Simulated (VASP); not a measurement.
Data:

```
NiSi2
1.0
    3.85577     0.00000     0.00000
   -1.92788     3.33919     0.00000
    0.00000     0.00000    24.56356
Si Ni
6 3
Direct
  0.66667   0.33333   0.33979
  0.33333   0.66667   0.46796
  0.00000   0.00000   0.40387
  0.00000   0.00000   0.59613
  0.66667   0.33333   0.53204
  0.33333   0.66667   0.66021
  0.33333   0.66667   0.37183
  0.00000   0.00000   0.50000
  0.66667   0.33333   0.62817
```

Computed with PBE GGA, VASP's PBE PAW potentials (set 64) (plane waves; VASP). Numerical set-up: PREC = Normal, EDIFF = 1E-5, 400 eV cut-off, 8×8×1 Γ-centred mesh, first-order Methfessel-Paxton smearing of 0.10 eV, potentials Si Ni.

Problem. The ions are relaxed. Give the cell that the relaxation ends in.

Solution. 
```
NiSi2
1.0
    3.85577     0.00000     0.00000
   -1.92788     3.33919     0.00000
    0.00000     0.00000    24.56356
Si Ni
6 3
Direct
  0.66667   0.33333   0.34551
  0.33333   0.66667   0.46815
  0.00000   0.00000   0.40295
  0.00000   0.00000   0.59705
  0.66667   0.33333   0.53185
  0.33333   0.66667   0.65449
  0.33333   0.66667   0.37394
  0.00000   0.00000   0.50000
  0.66667   0.33333   0.62606
```

Problem. How much energy does the relaxation gain?

Solution. The energy (σ→0) changes by -12.7 meV/atom, in 12 ionic steps.

The cell is a thin slab with vacuum, built from NiSi2 (fluorite): (111) face. The run is not spin-polarised, so no magnetic state was tried.
